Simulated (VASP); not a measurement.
OSZICAR of a VASP run on MnF$_{2}$ (rutile):

**OSZICAR**
```
       N       E                     dE             d eps       ncg     rms          rms(c)
DAV:   1     0.717643721723E+03    0.71764E+03   -0.31453E+04  3120   0.190E+03
DAV:   2     0.442384526913E+02   -0.67341E+03   -0.65136E+03  3432   0.544E+02
DAV:   3    -0.265920813737E+02   -0.70831E+02   -0.70238E+02  3440   0.184E+02
DAV:   4    -0.286011188119E+02   -0.20090E+01   -0.19529E+01  3736   0.298E+01
DAV:   5    -0.286317355088E+02   -0.30617E-01   -0.30613E-01  3200   0.435E+00    0.196E+01
DAV:   6    -0.250495755399E+02    0.35822E+01   -0.25429E+01  3696   0.373E+01    0.146E+01
DAV:   7    -0.251669091934E+02   -0.11733E+00   -0.18375E+00  3312   0.104E+01    0.993E+00
DAV:   8    -0.250333577924E+02    0.13355E+00   -0.57480E-01  3176   0.664E+00    0.346E+00
DAV:   9    -0.252043856633E+02   -0.17103E+00   -0.15796E-01  3656   0.407E+00    0.917E-01
DAV:  10    -0.252094723563E+02   -0.50867E-02   -0.25860E-02  3256   0.106E+00    0.159E-01
DAV:  11    -0.252100076761E+02   -0.53532E-03   -0.80698E-04  3576   0.275E-01    0.727E-02
DAV:  12    -0.252104562930E+02   -0.44862E-03   -0.28099E-04  3312   0.119E-01    0.485E-02
DAV:  13    -0.252105663008E+02   -0.11001E-03   -0.99222E-05  3416   0.609E-02    0.166E-02
DAV:  14    -0.252105811442E+02   -0.14843E-04   -0.25410E-05  3472   0.343E-02    0.587E-03
DAV:  15    -0.252105832391E+02   -0.20949E-05   -0.14380E-06  3368   0.888E-03    0.269E-03
DAV:  16    -0.252105839529E+02   -0.71386E-06   -0.71338E-07  3040   0.511E-03    0.146E-03
DAV:  17    -0.252105836406E+02    0.31231E-06   -0.37568E-08  1888   0.138E-03    0.562E-04
DAV:  18    -0.252105836083E+02    0.32293E-07   -0.23422E-08  1704   0.959E-04
   1 F= -.25210584E+02 E0= -.25210584E+02  d E =-.252106E+02  mag=     0.0000
       N       E                     dE             d eps       ncg     rms          rms(c)
DAV:   1    -0.252122691190E+02   -0.16855E-02   -0.14208E-01  3072   0.290E+00    0.303E-01
DAV:   2    -0.252115225897E+02    0.74653E-03   -0.34521E-03  3528   0.472E-01    0.182E-01
DAV:   3    -0.252111612991E+02    0.36129E-03   -0.39453E-04  3960   0.164E-01    0.996E-02
DAV:   4    -0.252111194803E+02    0.41819E-04   -0.12231E-04  3608   0.792E-02    0.288E-02
DAV:   5    -0.252111204560E+02   -0.97579E-06   -0.89000E-06  3152   0.205E-02    0.175E-02
DAV:   6    -0.252111208870E+02   -0.43100E-06   -0.11319E-06  3896   0.801E-03    0.736E-03
DAV:   7    -0.252111213261E+02   -0.43902E-06   -0.22726E-07  2760   0.353E-03    0.127E-03
DAV:   8    -0.252111212700E+02    0.56035E-07   -0.28865E-08  1712   0.135E-03
   2 F= -.25211121E+02 E0= -.25211121E+02  d E =-.537662E-03  mag=     0.0000
       N       E                     dE             d eps       ncg     rms          rms(c)
DAV:   1    -0.252164922254E+02   -0.53709E-02   -0.61360E-01  3072   0.604E+00    0.630E-01
DAV:   2    -0.252132910267E+02    0.32012E-02   -0.14892E-02  3528   0.982E-01    0.378E-01
DAV:   3    -0.252117313129E+02    0.15597E-02   -0.16942E-03  3960   0.341E-01    0.208E-01
DAV:   4    -0.252115403270E+02    0.19099E-03   -0.53065E-04  3616   0.165E-01    0.598E-02
DAV:   5    -0.252115455814E+02   -0.52544E-05   -0.38883E-05  3152   0.427E-02    0.363E-02
DAV:   6    -0.252115475417E+02   -0.19603E-05   -0.49099E-06  3848   0.166E-02    0.153E-02
DAV:   7    -0.252115489409E+02   -0.13992E-05   -0.10152E-06  3560   0.731E-03    0.266E-03
DAV:   8    -0.252115488849E+02    0.56003E-07   -0.99508E-08  2168   0.243E-03
   3 F= -.25211549E+02 E0= -.25211549E+02  d E =-.965277E-03  mag=     0.0000
```

Which electronic solver shows in the log?

It is blocked Davidson (ALGO = Normal, or the opening steps of other solvers). The INCAR had ALGO = Normal.

How was spin treated?

Collinear spin (ISPIN = 2): the summary line carries one mag value, 0.00 μB in the cell. That total doesn't mean a non-magnetic state: the run is antiferromagnetic, with opposite moments of about 4.5 μB on the two Mn atoms.

Can the final energy be trusted as converged?

Self-consistency was reached. It stopped with EDIFF = 1E-7, NELM = 100, NSW = 30 and EDIFFG = -0.01 after 3 ionic steps (vdW-DF-cx, plane waves, VASP's PBE PAW potentials (set 64)).

The compound is MnF2 in the rutile structure. This cell is one point of a volume scan, at 1.03 of the reference volume. Symmetry was kept, so distortions that lower it aren't found.
